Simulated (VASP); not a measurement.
Computed with PBEsol GGA, VASP's PBE PAW potentials (set 64) (plane waves; VASP).

Input for VASP

File POSCAR:
```
Li2Se
1.0
  0.0000000000   2.6073745184   2.6073745184
  2.6073745184   0.0000000000   2.6073745184
  2.6073745184   2.6073745184   0.0000000000
Li Se
2 1
Cartesian
  1.3036872592   1.3036872592   1.3036872592
  3.9110617776   3.9110617776   3.9110617776
  0.0000000000   0.0000000000   0.0000000000
```

**KPOINTS**
```
kpoints
0
gamma
7 7 7
```

**INCAR**
```
SYSTEM = Li2Se
PREC = Accurate
ENCUT = 620
EDIFF = 1E-6
NELM = 100
ALGO = Normal
LREAL = .FALSE.
LASPH = .TRUE.
ISMEAR = 0
SIGMA = 0.05
GGA = PS
LMAXMIX = 4
LWAVE = .FALSE.
LCHARG = .FALSE.
IBRION = 2
ISIF = 3
NSW = 40
EDIFFG = -0.02
PSTRESS = 450
```

POTCAR, in this order: Li_sv Se (PBE.64 set). Program: vasp_std.

What VASP printed:

File OSZICAR:
```
       N       E                     dE             d eps       ncg     rms          rms(c)
DAV:   1     0.446752488703E+02    0.44675E+02   -0.67247E+03   400   0.142E+03
DAV:   2    -0.459736008290E+01   -0.49273E+02   -0.47138E+02   472   0.220E+02
DAV:   3    -0.104411521714E+02   -0.58438E+01   -0.58215E+01   706   0.590E+01
DAV:   4    -0.105761365740E+02   -0.13498E+00   -0.13492E+00   548   0.109E+01
DAV:   5    -0.105775106925E+02   -0.13741E-02   -0.13740E-02   596   0.956E-01    0.341E+00
DAV:   6    -0.104037409482E+02    0.17377E+00   -0.23663E-01   448   0.246E+00    0.219E+00
DAV:   7    -0.103782615019E+02    0.25479E-01   -0.16277E-01   518   0.235E+00    0.803E-01
DAV:   8    -0.103815284454E+02   -0.32669E-02   -0.20624E-02   494   0.126E+00    0.195E-01
DAV:   9    -0.103814970147E+02    0.31431E-04   -0.76294E-04   560   0.195E-01    0.659E-02
DAV:  10    -0.103815505534E+02   -0.53539E-04   -0.19652E-04   428   0.164E-01    0.178E-02
DAV:  11    -0.103815520167E+02   -0.14633E-05   -0.14605E-05   590   0.432E-02    0.642E-03
DAV:  12    -0.103815521686E+02   -0.15192E-06   -0.63530E-07   408   0.895E-03
   1 F= -.42423874E+00 E0= -.42423874E+00  d E =-.424239E+00
       N       E                     dE             d eps       ncg     rms          rms(c)
DAV:   1    -0.955991724086E+01    0.82163E+00   -0.16474E+01   436   0.384E+01    0.638E+00
DAV:   2    -0.912028960222E+01    0.43963E+00   -0.16333E+00   456   0.115E+01    0.322E+00
DAV:   3    -0.895601156772E+01    0.16428E+00   -0.49118E-01   416   0.465E+00    0.173E+00
DAV:   4    -0.895485623184E+01    0.11553E-02   -0.24550E-02   566   0.114E+00    0.601E-01
DAV:   5    -0.895385311384E+01    0.10031E-02   -0.86394E-03   524   0.730E-01    0.195E-01
DAV:   6    -0.895352650166E+01    0.32661E-03   -0.74938E-04   536   0.306E-01    0.697E-02
DAV:   7    -0.895352782102E+01   -0.13194E-05   -0.47368E-05   560   0.774E-02    0.700E-03
DAV:   8    -0.895352787989E+01   -0.58874E-07   -0.55286E-06   414   0.256E-02
   2 F= -.50065071E+00 E0= -.50065071E+00  d E =-.764120E-01
       N       E                     dE             d eps       ncg     rms          rms(c)
DAV:   1    -0.973456766536E+01   -0.78104E+00   -0.25329E+00   420   0.138E+01    0.225E+00
DAV:   2    -0.966336013089E+01    0.71208E-01   -0.33535E-01   538   0.486E+00    0.131E+00
DAV:   3    -0.963686267339E+01    0.26497E-01   -0.71359E-02   420   0.177E+00    0.546E-01
DAV:   4    -0.963642856607E+01    0.43411E-03   -0.35679E-03   570   0.442E-01    0.260E-01
DAV:   5    -0.963638792997E+01    0.40636E-04   -0.65537E-04   538   0.237E-01    0.582E-02
DAV:   6    -0.963637513130E+01    0.12799E-04   -0.11264E-04   560   0.103E-01    0.176E-02
DAV:   7    -0.963637597848E+01   -0.84719E-06   -0.63919E-06   524   0.271E-02
   3 F= -.58502457E+00 E0= -.58502457E+00  d E =-.160786E+00
```

OUTCAR:
```
------------------------ aborting loop because EDIFF is reached ----------------------------------------
  FORCE on cell =-STRESS in cart. coord.  units (eV):
  Direction    XX          YY          ZZ          XY          YZ          ZX
  --------------------------------------------------------------------------------------
  Total        9.0255307      9.0255307      9.0255307      0.0000000      0.0000000      0.0000000
  in kB      448.7162888    448.7162888    448.7162888      0.0000000      0.0000000      0.0000000
  external PRESSURE =      -1.2837112 kB  Pullay stress =     450.0000000 kB
  volume of cell :       32.23
      direct lattice vectors                 reciprocal lattice vectors
    -0.000000000  2.525770189  2.525770189    -0.197959419  0.197959419  0.197959419
     2.525770189 -0.000000000  2.525770189     0.197959419 -0.197959419  0.197959419
     2.525770189  2.525770189  0.000000000     0.197959419  0.197959419 -0.197959419
 POSITION                                       TOTAL-FORCE (eV/Angst)
 -----------------------------------------------------------------------------------
      1.26289      1.26289      1.26289         0.000000      0.000000     -0.000000
      3.78866      3.78866      3.78866        -0.000000     -0.000000      0.000000
      0.00000     -0.00000      0.00000         0.000000     -0.000000     -0.000000
 -----------------------------------------------------------------------------------
    total drift:                                0.000000     -0.000000      0.000000
  FREE ENERGIE OF THE ION-ELECTRON SYSTEM (eV)
  ---------------------------------------------------
  free  energy   TOTEN  =        -9.6363759785 eV

  energy  without entropy=       -9.6363759785  energy(sigma->0) =       -9.63637598
  enthalpy is  TOTEN    =        -0.5850245689 eV   P V=        9.0513514095

 reached required accuracy - stopping structural energy minimisation
```
(Selected blocks of OUTCAR.)

CONTCAR:
```
Li2Se
   1.00000000000000
    -0.0000000000000000    2.5257701889638984    2.5257701889638984
     2.5257701889638984   -0.0000000000000000    2.5257701889638984
     2.5257701889638984    2.5257701889638984    0.0000000000000000
  Li              Se
     2     1
Direct
     0.2500000000000000    0.2500000000000000    0.2500000000000000
     0.7500000000000000    0.7500000000000000    0.7500000000000000
     0.0000000000000000    0.0000000000000000    0.0000000000000000
```

OUTCAR:
```
 val. band max:        4.9691028902   @ k =   0.0000   0.0000   0.0000

 cond. band min:       7.1134933714   @ k =   0.4286   0.4286   0.0000


 Fermi energy:         5.3117597396

 k-point     1 :       0.0000    0.0000    0.0000
  band No.  band energies     occupation
      1     -39.0152      2.00000
      2     -38.8281      2.00000
      3      -8.3717      2.00000
      4       4.9691      2.00000
      5       4.9691      2.00000
      6       4.9691      2.00000
      7      10.3382      0.00000
      8      10.3382      0.00000
      9      10.3383      0.00000
     10      10.9602      0.00000

 k-point     2 :       0.1429    0.0000    0.0000
  band No.  band energies     occupation
      1     -39.0046      2.00000
      2     -38.8360      2.00000
      3      -8.2400      2.00000
      4       3.4822      2.00000
      5       4.6834      2.00000
      6       4.6834      2.00000
      7      10.8503      0.00000
      8      10.8503      0.00000
      9      10.9192      0.00000
     10      12.2131      0.00000

 k-point     3 :       0.2857    0.0000    0.0000
  band No.  band energies     occupation
      1     -38.9754      2.00000
      2     -38.8586      2.00000
      3      -7.8987      2.00000
      4       1.2880      2.00000
      5       4.1893      2.00000
      6       4.1893      2.00000
      7      11.1425      0.00000
      8      11.1425      0.00000
      9      11.6624      0.00000
     10      14.1120      0.00000

 k-point     4 :       0.4286    0.0000    0.0000
  band No.  band energies     occupation
      1     -38.9352      2.00000
      2     -38.8934      2.00000
      3      -7.5610      2.00000
      4      -0.1009      2.00000
      5       3.8811      2.00000
      6       3.8811      2.00000
      7      10.7448      0.00000
      8      10.7448      0.00000
      9      12.4131      0.00000
     10      14.8505      0.00000

 k-point     5 :       0.1429    0.1429    0.0000
...
```

Energy and stress use the plane-wave basis of the starting cell.

The compound is Li2Se in the antifluorite structure. This run relaxes it under an external pressure of 45 GPa. Symmetry was kept, so distortions that lower it aren't found.
